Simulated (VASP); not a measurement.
SnC (relaxed from the wurtzite structure, space group P6_3mc): computed properties

Computed with PBEsol GGA, VASP's PBE PAW potentials (set 64) (plane waves; VASP).

```json
{
  "space_group": "P6_3mc (186)",
  "cell": "a = 3.5530 Å, b = 3.5530 Å, c = 5.8153 Å, α = 90.00°, β = 90.00°, γ = 120.00°",
  "volume_per_atom": "15.89 Å^3/atom",
  "band gap (over mesh and band path)": "0.97 eV",
  "smallest direct gap (over mesh and band path)": "0.97 eV",
  "band_edge_character": "direct, Γ to Γ",
  "density": "6.83 g/cm³"
}
```

```cif
data_C2Sn2
_chemical_formula_sum 'Sn2 C2'
_space_group_name_H-M_alt 'P63mc'
_space_group_IT_number 186
_space_group_name_Hall 'P 6c -2c'
_cell_length_a 3.55299
_cell_length_b 3.55299
_cell_length_c 5.81533
_cell_angle_alpha 90.000
_cell_angle_beta 90.000
_cell_angle_gamma 120.000
loop_
_atom_site_label
_atom_site_type_symbol
_atom_site_symmetry_multiplicity
_atom_site_Wyckoff_symbol
_atom_site_fract_x
_atom_site_fract_y
_atom_site_fract_z
_atom_site_occupancy
Sn1 Sn 2 b 0.66667 0.33333 0.49976 1
C1 C 2 b 0.33333 0.66667 0.37524 1
```

Unless said otherwise, spin-orbit coupling is left out, though it shifts the bands of the heavy elements here.

The structure was generated: SnC was put into the wurtzite type (P6_3mc), which need not be its known phase. It was relaxed first. Symmetry was kept, so distortions that lower it aren't found.
